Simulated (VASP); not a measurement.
```
LiH
1.0
    0.00000     2.02633     2.06324
    2.08951     0.00000     2.06324
    2.08951     2.02633     0.00000
Li H
1 1
Cartesian
  0.00000   0.00000   0.00000
  2.15176   2.02633   2.06324
```

The base run (VASP): PBE GGA, plane waves, VASP's PBE PAW potentials (set 64). Settings: 520 eV cut-off, 10×10×10 Γ-centred mesh, Gaussian smearing of 0.050 eV, potentials Li_sv H.

One setting is varied; ΔE counts from the most expensive setting. The base run took about 30 core-seconds. Costs are core time on shared hosts, one run each; read them as rough ratios. That 300 eV comes out cheaper than 250 eV is timing noise.

The pressure holds a Pulay error that falls with the cut-off, as the column shows. The too low energies at small cut-offs are a basis error too: VASP adds a free-atom correction that depends on the cut-off, so its total energies needn't fall as the basis grows.

| setting | cost over the base run | electronic steps | ΔE (meV/atom) | pressure (GPa) |
|---|---|---|---|---|
| ENCUT = 300 | about 1/3 | … | … | … |
| ENCUT = 250 | about 1/2 | 13 | -804.4 | -11.25 |
| ENCUT = 350 | within a factor of 2 | 13 | -67.8 | -8.70 |
| ENCUT = 450 | within a factor of 2 | 11 | -2.0 | -3.81 |
| ENCUT = 550 | within a factor of 2 | 11 | -0.3 | -2.69 |
| base run | reference | 11 | -0.3 | -2.74 |
| ENCUT = 700 | within a factor of 2 | 11 | -0.1 | -2.75 |
| ENCUT = 800 | within a factor of 2 | 11 | 0.0 | -2.65 |

### Question
Fill in the missing entries.

### Answer

- ENCUT = 300, electronic steps: 12
- ENCUT = 300, ΔE (meV/atom): -257.9
- ENCUT = 300, pressure (GPa): -10.67

Left out are runs that failed, have no time on record or changed the cell.

The compound is LiH in the rock salt structure. The cell was not relaxed at this level, it is distorted from the ideal structure.
